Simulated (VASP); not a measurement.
OSZICAR of a VASP run on CsSnI3 (cubic perovskite):

OSZICAR:
```
       N       E                     dE             d eps       ncg     rms          rms(c)
DAV:   1     0.321129452429E+03    0.32113E+03   -0.16039E+04   520   0.126E+03
DAV:   2     0.223687359136E+02   -0.29876E+03   -0.29351E+03   658   0.277E+02
DAV:   3    -0.128939379050E+02   -0.35263E+02   -0.35070E+02   594   0.110E+02
DAV:   4    -0.141925248731E+02   -0.12986E+01   -0.12929E+01   672   0.258E+01
DAV:   5    -0.142344255929E+02   -0.41901E-01   -0.41890E-01   790   0.414E+00    0.416E+00
DAV:   6    -0.139736227253E+02    0.26080E+00   -0.46838E-01   658   0.371E+00    0.277E+00
DAV:   7    -0.139495201703E+02    0.24103E-01   -0.32919E-01   668   0.243E+00    0.102E+00
DAV:   8    -0.139537812144E+02   -0.42610E-02   -0.45930E-02   586   0.152E+00    0.269E-01
DAV:   9    -0.139536874251E+02    0.93789E-04   -0.43876E-03   634   0.508E-01    0.101E-01
DAV:  10    -0.139538884218E+02   -0.20100E-03   -0.58800E-04   622   0.127E-01    0.514E-02
DAV:  11    -0.139539460383E+02   -0.57616E-04   -0.30662E-04   672   0.118E-01    0.324E-02
DAV:  12    -0.139539479544E+02   -0.19161E-05   -0.28439E-05   644   0.330E-02    0.257E-02
DAV:  13    -0.139539466967E+02    0.12577E-05   -0.15147E-06   466   0.912E-03    0.130E-02
DAV:  14    -0.139539458850E+02    0.81174E-06   -0.24188E-06   480   0.112E-02
   1 F= -.13953946E+02 E0= -.13953946E+02  d E =-.139539E+02
       N       E                     dE             d eps       ncg     rms          rms(c)
DAV:   1    -0.142186664153E+02   -0.26472E+00   -0.54176E+00   608   0.209E+01    0.259E+00
DAV:   2    -0.140251204649E+02    0.19355E+00   -0.32492E-01   612   0.499E+00    0.114E+00
DAV:   3    -0.139739302582E+02    0.51190E-01   -0.16092E-01   670   0.313E+00    0.443E-01
DAV:   4    -0.139728242328E+02    0.11060E-02   -0.32607E-03   538   0.367E-01    0.364E-01
DAV:   5    -0.139719953870E+02    0.82885E-03   -0.17404E-03   690   0.296E-01    0.895E-02
DAV:   6    -0.139719568778E+02    0.38509E-04   -0.27456E-04   590   0.153E-01    0.168E-02
DAV:   7    -0.139719588788E+02   -0.20010E-05   -0.17028E-05   562   0.270E-02    0.981E-03
DAV:   8    -0.139719608613E+02   -0.19824E-05   -0.17522E-06   394   0.867E-03    0.357E-03
DAV:   9    -0.139719610057E+02   -0.14445E-06   -0.31066E-07   328   0.386E-03
   2 F= -.13971961E+02 E0= -.13971961E+02  d E =-.180151E-01
       N       E                     dE             d eps       ncg     rms          rms(c)
DAV:   1    -0.140041579980E+02   -0.32197E-01   -0.67028E-01   610   0.716E+00    0.924E-01
DAV:   2    -0.139798401414E+02    0.24318E-01   -0.41177E-02   610   0.176E+00    0.402E-01
DAV:   3    -0.139735007682E+02    0.63394E-02   -0.19924E-02   672   0.110E+00    0.159E-01
DAV:   4    -0.139733479293E+02    0.15284E-03   -0.40517E-04   530   0.130E-01    0.126E-01
DAV:   5    -0.139732340284E+02    0.11390E-03   -0.22462E-04   694   0.106E-01    0.288E-02
DAV:   6    -0.139732289469E+02    0.50815E-05   -0.31046E-05   596   0.520E-02    0.537E-03
DAV:   7    -0.139732288792E+02    0.67681E-07   -0.20041E-06   394   0.888E-03
   3 F= -.13973229E+02 E0= -.13973229E+02  d E =-.192830E-01
```

### Question
Which electronic solver shows in the log?

### Answer
It is blocked Davidson (ALGO = Normal, or the opening steps of other solvers). The INCAR had ALGO = Normal.

### Question
Can the final energy be trusted as converged?

### Answer
The calculation finished and met its thresholds. It stopped with EDIFF = 1E-6, NELM = 100, NSW = 60 and EDIFFG = -0.02 after 3 ionic steps (PBE GGA, plane waves, VASP's PBE PAW potentials (set 64)). Energy and stress use the plane-wave basis of the starting cell.

The compound is CsSnI3 in the cubic perovskite structure, the ideal cubic form; the compound distorts at low or room temperature. This run relaxes it. Symmetry was kept, so distortions that lower it aren't found. The start is an ideal cubic cell with a = 6.22 Å.
